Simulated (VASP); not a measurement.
# BeH2: band edges, masses and strain, part 5 of 10

Wanted: where the band edges of BeH2 lie, how heavy the carriers are and how strain moves the gap. The cell is generated by rule, not measured, and may not be a known phase.

VASP 6.6.1, plane waves and PAW; the level of theory is named at each step.

So far, least gap on mesh and path (eV): step 3 (bands on a dense mesh) 3.98; step 5 (k-mesh 12×12×6, points per path segment 16) 3.97.

## Step 6: Strained cell, atoms relaxed, strain hydrostatic -0.5 %

Level of this step: PBEsol; plane waves and PAW (Be, H); invented cell (VASP).

Strain can move atoms inside the cell where symmetry leaves them free, so a relaxation comes before the gap is read.

INCAR

```
SYSTEM = BeH2
PREC = Accurate
ENCUT = 400
EDIFF = 1E-06
NELM = 100
ISMEAR = 0
SIGMA = 0.02
LREAL = .FALSE.
ALGO = Normal
GGA = PS
NBANDS = 8
LORBIT = 11
LWAVE = .FALSE.
LCHARG = .FALSE.
KPAR = 4
IBRION = 2
NSW = 30
ISIF = 2
EDIFFG = -0.003
```

POSCAR

```
BeH2
1.0
    2.6032174582      0.0000000000      0.0000000000
   -1.3016087286      2.2544524502      0.0000000000
    0.0000000000      0.0000000000      5.0110190000
Be H
1 2
Direct
    0.0000000000      0.0000000000      0.0000000000
    0.3333333330      0.6666666670      0.1596339806
    0.6666666670      0.3333333330      0.8403660194
```

KPOINTS

```
Automatic mesh
0
Gamma
12 12 6
0 0 0
```

PAW data sets: Be and H (PBE family, release 64).

On the command line:

```
mpirun -np 4 vasp_std
```

What it wrote:

```text
[... set-up lines as in an earlier step ...]
 entering main loop
       N       E                     dE             d eps       ncg     rms          rms(c)
DAV:   1    -0.554460333735E+01   -0.55446E+01   -0.16062E+03  1608   0.318E+02
DAV:   2    -0.104471993755E+02   -0.49026E+01   -0.48362E+01  2280   0.413E+01
DAV:   3    -0.105251986457E+02   -0.77999E-01   -0.77999E-01  1824   0.558E+00
DAV:   4    -0.105252808903E+02   -0.82245E-04   -0.82245E-04  2512   0.180E-01
DAV:   5    -0.105252809229E+02   -0.32634E-07   -0.32634E-07  1816   0.242E-03    0.340E+00
DAV:   6    -0.102558200061E+02    0.26946E+00   -0.18652E-01  1744   0.166E+00    0.184E+00
DAV:   7    -0.101351629162E+02    0.12066E+00   -0.31787E-01  1896   0.228E+00    0.243E-01
DAV:   8    -0.101392674374E+02   -0.41045E-02   -0.82908E-03  1672   0.457E-01    0.618E-02
DAV:   9    -0.101395332753E+02   -0.26584E-03   -0.41437E-04  2304   0.108E-01    0.274E-02
DAV:  10    -0.101397150105E+02   -0.18174E-03   -0.23728E-04  1928   0.688E-02    0.479E-03
DAV:  11    -0.101397189299E+02   -0.39194E-05   -0.78689E-06  1896   0.144E-02    0.452E-03
DAV:  12    -0.101397202859E+02   -0.13560E-05   -0.24249E-06  1976   0.819E-03    0.307E-04
DAV:  13    -0.101397202722E+02    0.13700E-07   -0.38657E-08  1472   0.131E-03
   1 F= -.10139720E+02 E0= -.10139720E+02  d E =-.101397E+02
 curvature:   0.00 expect dE= 0.000E+00 dE for cont linesearch  0.000E+00
 trial: gam= 0.00000 g(F)=  0.122E-03 g(S)=  0.000E+00 ort = 0.000E+00 (trialstep = 0.100E+01)
 search vector abs. value=  0.122E-03
 bond charge predicted
       N       E                     dE             d eps       ncg     rms          rms(c)
DAV:   1    -0.101398289141E+02   -0.10863E-03   -0.20192E-03  1608   0.298E-01    0.840E-03
DAV:   2    -0.101398282753E+02    0.63888E-06   -0.16618E-05  1760   0.287E-02    0.486E-03
DAV:   3    -0.101398274940E+02    0.78130E-06   -0.38334E-06  1928   0.674E-03
   2 F= -.10139827E+02 E0= -.10139827E+02  d E =-.107222E-03
 ZBRENT: can't locate minimum, use default step
 trial-energy change:   -0.000107  1 .order   -0.000108   -0.000122   -0.000093
 step:   4.0000(harm=  4.1637)  dis= 0.00687  next Energy=   -10.139975 (dE=-0.255E-03)
 bond charge predicted
       N       E                     dE             d eps       ncg     rms          rms(c)
DAV:   1    -0.101399822289E+02   -0.15395E-03   -0.18143E-02  1624   0.893E-01    0.253E-02
DAV:   2    -0.101399772270E+02    0.50019E-05   -0.14857E-04  1752   0.856E-02    0.147E-02
DAV:   3    -0.101399708131E+02    0.64139E-05   -0.34361E-05  1920   0.202E-02    0.144E-03
DAV:   4    -0.101399708440E+02   -0.30839E-07   -0.38393E-07  1552   0.438E-03
   3 F= -.10139971E+02 E0= -.10139971E+02  d E =-.250572E-03
 curvature:  -2.08 expect dE=-0.173E-06 dE for cont linesearch -0.173E-06
 trial: gam=-0.02539 g(F)=  0.831E-07 g(S)=  0.000E+00 ort = 0.319E-05 (trialstep = 0.160E+01)
 search vector abs. value=  0.157E-09
 reached required accuracy - stopping structural energy minimisation
```

It took 6.6 s on 4 MPI ranks of AMD EPYC 7R43, shared host; peak memory 0.48 GiB; 24 s of CPU time.

From OUTCAR (step 6):

```text
   ENCUT  =  400.0 eV  29.40 Ry    5.42 a.u.   4.25  4.25  8.17*2*pi/ulx,y,z

   NELECT =       4.0000    total number of electrons

 E-fermi :  -1.9563

 k-point     1 :       0.0000    0.0000    0.0000
  band No.  band energies     occupation
      1      -9.9327      2.00000
      2      -4.6437      2.00000
      3       3.2041      0.00000
      4      12.0303      0.00000
      5      12.0303      0.00000
      6      13.7930      0.00000
      7      15.5411      0.00000
    ...

  Total       -2.8746565     -2.8746565     -0.1425854     -0.0000000     -0.0000000      0.0000000
  in kB     -156.6098123   -156.6098123     -7.7679775     -0.0000000     -0.0000000      0.0000000
  external PRESSURE =    -106.9958674 kB  Pullay stress =       0.0000000 kB

 POSITION                                       TOTAL-FORCE (eV/Angst)
 -----------------------------------------------------------------------------------
      0.00000      0.00000      0.00000         0.000000      0.000000      0.000000
     -0.00000      1.50297      0.80680        -0.000000     -0.000000      0.000928
      1.30161      0.75148      4.20422        -0.000000      0.000000     -0.000928
 -----------------------------------------------------------------------------------
    total drift:                                0.000000      0.000000      0.000000

  FREE ENERGIE OF THE ION-ELECTRON SYSTEM (eV)
  ---------------------------------------------------
  free  energy   TOTEN  =       -10.1399708440 eV

  energy  without entropy=      -10.1399708440  energy(sigma->0) =      -10.13997084

[... 5 parts as in an earlier step ...]

[... 12 further parts left out ...]
```

The steps of the relaxation:

```csv
step,energy less that of the first step (eV),largest force (eV/Å)
1,0.0000,0.0356
2,-0.0001,0.0270
3,-0.0003,0.0009
```

The relaxed structure:

```xyz
3
Lattice="2.6032 0.0000 0.0000 -1.3016 2.2545 0.0000 0.0000 0.0000 5.0110" Properties=species:S:1:pos:R:3 pbc="T T T"
Be    0.0000    0.0000    0.0000
H     0.0000    1.5030    0.8068
H     1.3016    0.7515    4.2042
```

Numbers from this step:

```yaml
scf_cycles: 20
bands: 8
free_energy_toten: -10.14 eV
fermi_energy: -1.956 eV
pressure: -10.70 GPa
valence_top_at_k: 0.25, 0.25, 0
gap_on_the_k_mesh: 4.062 eV
least_direct_gap_on_the_k_mesh: 4.211 eV
```

First to last step the energy falls by 0.000 eV; the largest move, 0.007 Å, is that of H2 and 1 other atom alike.

## Step 7: Bands of the strained cell, strain hydrostatic -0.5 %

The gap is read at the strained, relaxed geometry.

INCAR: that of step 6 with these lines changed.

```diff
@@ -10,3 +10,3 @@
 GGA = PS
-NBANDS = 8
+NBANDS = 15
 LORBIT = 11
@@ -15,5 +15,2 @@
 KPAR = 4
-IBRION = 2
-NSW = 30
 ISIF = 2
-EDIFFG = -0.003
```

POSCAR

```
BeH2
1.0
    2.6032174582      0.0000000000      0.0000000000
   -1.3016087286      2.2544524502      0.0000000000
    0.0000000000      0.0000000000      5.0110190000
Be H
1 2
Direct
    0.0000000000      0.0000000000      0.0000000000
    0.3333333330      0.6666666670      0.1610048540
    0.6666666670      0.3333333330      0.8389951460
```

KPOINTS is that of step 6.

KPOINTS_OPT

```
Line mode
16
Line-mode
Reciprocal
  0.00000000   0.00000000   0.00000000 GAMMA
  0.50000000   0.00000000   0.00000000 M

  0.50000000   0.00000000   0.00000000 M
  0.33333333   0.33333333   0.00000000 K

  0.33333333   0.33333333   0.00000000 K
  0.00000000   0.00000000   0.00000000 GAMMA

  0.00000000   0.00000000   0.00000000 GAMMA
  0.00000000   0.00000000   0.50000000 A

  0.00000000   0.00000000   0.50000000 A
  0.50000000   0.00000000   0.50000000 L

  0.50000000   0.00000000   0.50000000 L
  0.33333333   0.33333333   0.50000000 H

  0.33333333   0.33333333   0.50000000 H
  0.00000000   0.00000000   0.50000000 A

  0.50000000   0.00000000   0.50000000 L
  0.50000000   0.00000000   0.00000000 M

  0.33333333   0.33333333   0.00000000 K
  0.33333333   0.33333333   0.50000000 H
```

On the command line:

```
mpirun -np 4 vasp_std
```

What it wrote:

```text
[... set-up lines as in an earlier step ...]
 entering main loop
       N       E                     dE             d eps       ncg     rms          rms(c)
DAV:   1    -0.352720595538E+01   -0.35272E+01   -0.14005E+03  3008   0.169E+02
DAV:   2    -0.103749411197E+02   -0.68477E+01   -0.67192E+01  4076   0.418E+01
DAV:   3    -0.105200675092E+02   -0.14513E+00   -0.14507E+00  3658   0.441E+00
DAV:   4    -0.105202341312E+02   -0.16662E-03   -0.16662E-03  3742   0.168E-01
DAV:   5    -0.105202343498E+02   -0.21862E-06   -0.21861E-06  3637   0.599E-03    0.338E+00
DAV:   6    -0.102545146956E+02    0.26572E+00   -0.14771E-01  3490   0.878E-01    0.183E+00
DAV:   7    -0.101354206396E+02    0.11909E+00   -0.25729E-01  3693   0.123E+00    0.246E-01
DAV:   8    -0.101395175416E+02   -0.40969E-02   -0.66227E-03  3329   0.250E-01    0.677E-02
DAV:   9    -0.101397846834E+02   -0.26714E-03   -0.35590E-04  3924   0.616E-02    0.295E-02
DAV:  10    -0.101399659270E+02   -0.18124E-03   -0.21398E-04  3364   0.357E-02    0.628E-03
DAV:  11    -0.101399695824E+02   -0.36554E-05   -0.51413E-06  3959   0.727E-03    0.422E-03
DAV:  12    -0.101399708891E+02   -0.13067E-05   -0.15853E-06  3434   0.413E-03    0.383E-04
DAV:  13    -0.101399708734E+02    0.15654E-07   -0.20851E-08  2935   0.625E-04
   1 F= -.10139971E+02 E0= -.10139971E+02  d E =-.329013E-44
 Start KPOINTS_OPT (optional k-point list driver)
k-point batch [1-100\144]
       N       E                     dE             ncg
DAV:   1    -0.148959613826E+04   -0.12539E+05     3024
DAV:   2    -0.212771146583E+04   -0.63812E+03     4045
DAV:   3    -0.214089429709E+04   -0.13183E+02     3721
DAV:   4    -0.214090703165E+04   -0.12735E-01     3763
DAV:   5    -0.214090704609E+04   -0.14443E-04     3777
DAV:   6    -0.214090704612E+04   -0.27323E-07     3263
k-point batch [101-144\144]
       N       E                     dE             ncg
DAV:   1     0.503488870114E+04   -0.69436E+04     1320
DAV:   2     0.473254864910E+04   -0.30234E+03     1791
DAV:   3     0.472644204486E+04   -0.61066E+01     1572
DAV:   4     0.472643639214E+04   -0.56527E-02     1733
DAV:   5     0.472643638600E+04   -0.61346E-05     1593
DAV:   6     0.472643638599E+04   -0.10853E-07     1472
```

Elapsed: 11 s, on 4 MPI ranks; peak memory 0.57 GiB.

OUTCAR, selected parts (step 7):

```text
   NELECT =       4.0000    total number of electrons

 E-fermi :  -1.9022

 k-point     1 :       0.0000    0.0000    0.0000
  band No.  band energies     occupation
      1      -9.9326      2.00000
      2      -4.6437      2.00000
      3       3.2038      0.00000
      4      12.0305      0.00000
      5      12.0305      0.00000
      6      13.7931      0.00000
      7      15.5413      0.00000
    ...

  Total       -2.8745188     -2.8745188     -0.1428152     -0.0000000      0.0000000      0.0000000
  in kB     -156.6023065   -156.6023065     -7.7804999     -0.0000000      0.0000000      0.0000000
  external PRESSURE =    -106.9950376 kB  Pullay stress =       0.0000000 kB

 POSITION                                       TOTAL-FORCE (eV/Angst)
 -----------------------------------------------------------------------------------
      0.00000      0.00000      0.00000        -0.000000      0.000000      0.000000
     -0.00000      1.50297      0.80680        -0.000000      0.000000      0.000979
      1.30161      0.75148      4.20422         0.000000      0.000000     -0.000979
 -----------------------------------------------------------------------------------
    total drift:                                0.000000      0.000000     -0.000000

  FREE ENERGIE OF THE ION-ELECTRON SYSTEM (eV)
  ---------------------------------------------------
  free  energy   TOTEN  =       -10.1399708734 eV

  energy  without entropy=      -10.1399708734  energy(sigma->0) =      -10.13997087

[... 8 parts as in an earlier step ...]

[... 9 further parts left out ...]
```

Numbers from this step:

```
SCF cycles                        : 13
bands                             : 15
Fermi energy                      : -1.902 eV
least gap on mesh and path        : 3.985 eV
least direct gap on mesh and path : 4.211 eV
valence top at k                  : 0.2222, 0.2222, 0
```

Electronic bands along the path, in eV, zero at the valence-band top; v1 is the highest filled band, c1 the lowest empty one:

```csv
point,v2,v1,c1,c2,c3,c4
Γ,-7.91,-2.63,5.22,14.05,14.05,15.81
0.53 of the way,-6.36,-1.00,6.29,7.78,11.29,11.97
M,-3.81,-0.55,5.46,5.69,9.97,11.50
0.53 of the way,-3.20,-0.69,5.71,6.11,7.83,11.56
K,-1.76,-1.76,5.08,7.42,8.41,8.41
0.53 of the way,-6.32,-0.96,6.84,7.54,9.58,14.02
Γ,-7.91,-2.63,5.22,14.05,14.05,15.81
0.47 of the way,-7.86,-2.88,6.20,13.67,14.05,14.05
A,-7.80,-3.18,8.39,10.37,14.06,14.06
0.47 of the way,-6.61,-1.84,7.50,10.21,11.69,11.79
L,-3.77,-0.51,4.90,5.28,9.99,14.05
0.47 of the way,-3.30,-0.61,5.40,5.56,7.82,12.29
H,-1.73,-1.73,5.31,6.93,7.76,7.76
0.47 of the way,-5.76,-0.98,6.24,8.21,11.41,12.05
A,-7.80,-3.18,8.39,10.37,14.06,14.06
jump to L,-3.77,-0.51,4.90,5.28,9.99,14.05
0.53 of the way,-3.79,-0.53,5.17,5.52,9.98,12.30
M,-3.81,-0.55,5.46,5.69,9.97,11.50
jump to K,-1.76,-1.76,5.08,7.42,8.41,8.41
0.47 of the way,-1.75,-1.75,5.17,7.20,8.09,8.09
H,-1.73,-1.73,5.31,6.93,7.76,7.76
```

Of the projections kept (Be, H), the largest for each band there; the rest of the weight can lie on other orbitals:

```csv
point,v2,v1,c1,c2,c3,c4
Γ,Be 0.57,H 0.59,Be 0.76,Be 0.98,Be 0.98,H 0.78
M,Be 0.50,H 0.61,Be 0.86,Be 0.53,Be 0.94,Be 0.75
K,H 0.57,H 0.57,Be 0.95,Be 0.95,H 0.56,H 0.56
Γ,Be 0.57,H 0.59,Be 0.76,Be 0.98,Be 0.98,H 0.78
A,Be 0.58,H 0.60,H 0.53,Be 0.60,Be 0.98,Be 0.98
L,Be 0.50,H 0.62,Be 0.86,Be 0.61,Be 0.94,H 0.52
```

The electronic bands as a text plot (rows in eV, shown from -7.9 to 7.8 only):

```
    7.4 |           ++            +      +    ++             ++
    6.8 |           + +  +++     +     +  +    +   +           ++
    6.1 |  +++  +  +   ++   +                 + + + +
    5.5 |++      ++++ ++++   ++++          +++++++        +++  ++
    4.8 |     + +    +                  +  ++     ++      +  ++
    4.2 |      +                         ++
    3.5 |
    2.9 |
    2.2 |
    1.6 |
    0.9 |
    0.3 |               *
   -0.4 |     ******     **             ******    **      ***
   -1.1 |    *      * **   *                  ****  *
   -1.7 |  **        *      *          *             *       ****
   -2.4 |**           *      ***      *        **     *
   -3.0 |           *  *        ******       **  *     ***
   -3.7 |       ****                       **             ***
   -4.3 |               *                **       *
   -5.0 |      *                                   *
   -5.6 |     *          **             *           *
   -6.3 |    *                         *
   -6.9 |   *              **         *              **
   -7.6 |***                 *********                 ***
         Γ       M   K         Γ   A       L    H       A|L M|K H
```

The path shows an indirect gap of 4.04 eV (valence top between K and Γ, conduction bottom between A and L). The least direct gap is 4.33 eV.

## Step 8: Strained cell, atoms relaxed, strain hydrostatic 0.5 %

INCAR: that of step 7 with these lines changed.

```diff
@@ -10,3 +10,3 @@
 GGA = PS
-NBANDS = 15
+NBANDS = 8
 LORBIT = 11
@@ -15,2 +15,5 @@
 KPAR = 4
+IBRION = 2
+NSW = 30
 ISIF = 2
+EDIFFG = -0.003
```

POSCAR

```
BeH2
1.0
    2.6293804478      0.0000000000      0.0000000000
   -1.3146902234      2.2771102638      0.0000000000
    0.0000000000      0.0000000000      5.0613810000
Be H
1 2
Direct
    0.0000000000      0.0000000000      0.0000000000
    0.3333333330      0.6666666670      0.1596339806
    0.6666666670      0.3333333330      0.8403660194
```

KPOINTS is that of step 7.

On the command line:

```
mpirun -np 4 vasp_std
```

What it wrote:

```text
[... set-up lines as in an earlier step ...]
 entering main loop
       N       E                     dE             d eps       ncg     rms          rms(c)
DAV:   1    -0.551203893880E+01   -0.55120E+01   -0.15306E+03  1632   0.311E+02
DAV:   2    -0.103803433424E+02   -0.48683E+01   -0.48683E+01  2336   0.408E+01
DAV:   3    -0.104522981167E+02   -0.71955E-01   -0.71955E-01  1816   0.531E+00
DAV:   4    -0.104523812256E+02   -0.83109E-04   -0.83109E-04  2600   0.178E-01
[...]
DAV:  11    -0.100819953828E+02   -0.39850E-05   -0.81086E-06  1864   0.146E-02    0.451E-03
DAV:  12    -0.100819967558E+02   -0.13729E-05   -0.25709E-06  1984   0.837E-03    0.305E-04
DAV:  13    -0.100819967382E+02    0.17604E-07   -0.32083E-08  1496   0.130E-03
   1 F= -.10081997E+02 E0= -.10081997E+02  d E =-.100820E+02
[...]
N       E                     dE             d eps       ncg     rms          rms(c)
DAV:   1    -0.100821280824E+02   -0.13133E-03   -0.24129E-03  1616   0.326E-01    0.898E-03
DAV:   2    -0.100821276606E+02    0.42177E-06   -0.19731E-05  1768   0.312E-02    0.520E-03
DAV:   3    -0.100821269318E+02    0.72883E-06   -0.44509E-06  1904   0.725E-03
   2 F= -.10082127E+02 E0= -.10082127E+02  d E =-.130194E-03
[...]
trial-energy change:   -0.000130  1 .order   -0.000130   -0.000147   -0.000113
 step:   4.0000(harm=  4.2859)  dis= 0.00754  next Energy=   -10.082313 (dE=-0.316E-03)
[...]
N       E                     dE             d eps       ncg     rms          rms(c)
DAV:   1    -0.100823198845E+02   -0.19222E-03   -0.21741E-02  1608   0.978E-01    0.271E-02
DAV:   2    -0.100823156743E+02    0.42102E-05   -0.17857E-04  1736   0.942E-02    0.157E-02
DAV:   3    -0.100823086825E+02    0.69918E-05   -0.39672E-05  1936   0.217E-02    0.149E-03
DAV:   4    -0.100823087136E+02   -0.31074E-07   -0.44030E-07  1600   0.470E-03
   3 F= -.10082309E+02 E0= -.10082309E+02  d E =-.311975E-03
[...]
reached required accuracy - stopping structural energy minimisation
```

The job ended after 6.6 s (4 MPI ranks; peak memory 0.47 GiB; 24 s of CPU time).

From OUTCAR (step 8):

```text
  Total       -3.0714655     -3.0714655     -0.1445161     -0.0000000      0.0000000      0.0000000
  in kB     -162.3864211   -162.3864211     -7.6404723     -0.0000000      0.0000000      0.0000000
  external PRESSURE =    -110.8044382 kB  Pullay stress =       0.0000000 kB

 POSITION                                       TOTAL-FORCE (eV/Angst)
 -----------------------------------------------------------------------------------
      0.00000      0.00000      0.00000         0.000000      0.000000      0.000000
     -0.00000      1.51807      0.80043        -0.000000      0.000000     -0.002090
      1.31469      0.75904      4.26096         0.000000     -0.000000      0.002090
 -----------------------------------------------------------------------------------
    total drift:                                0.000000      0.000000      0.000000

  FREE ENERGIE OF THE ION-ELECTRON SYSTEM (eV)
  ---------------------------------------------------
  free  energy   TOTEN  =       -10.0823087136 eV

  energy  without entropy=      -10.0823087136  energy(sigma->0) =      -10.08230871

[... 2 parts as in an earlier step ...]

[... 2 further parts left out ...]
[key lines of the parts left out:]
E-fermi :  -2.0971
```

The steps of the relaxation:

```csv
step,energy less that of the first step (eV),largest force (eV/Å)
1,0.0000,0.0391
2,-0.0001,0.0300
3,-0.0003,0.0021
```

Final coordinates:

```xyz
3
Lattice="2.6294 0.0000 0.0000 -1.3147 2.2771 0.0000 0.0000 0.0000 5.0614" Properties=species:S:1:pos:R:3 pbc="T T T"
Be    0.0000    0.0000    0.0000
H     0.0000    1.5181    0.8004
H     1.3147    0.7590    4.2610
```

From the first step to the last the energy fell by 0.000 eV, and the largest move was 0.008 Å (H2 and 1 other atom alike).

(Continued in part 6 of 10.)

[Lines on the potential files, build, host, timing and source positions are cut from VASP's logs without a mark.]

[Logs are printed without paths, hosts, clocks, repeated set-up lines and the standing remarks that a program may print on its own settings, such as how far it seeks lower states.]

[Hosts, paths, dates, database ids (printed as entryN), source tags and the programs' standing remarks are cut or masked in the printed files.]

[In band tables of VASP the shares of atoms and orbitals are scaled to a sum of 1 inside the atoms' spheres.]
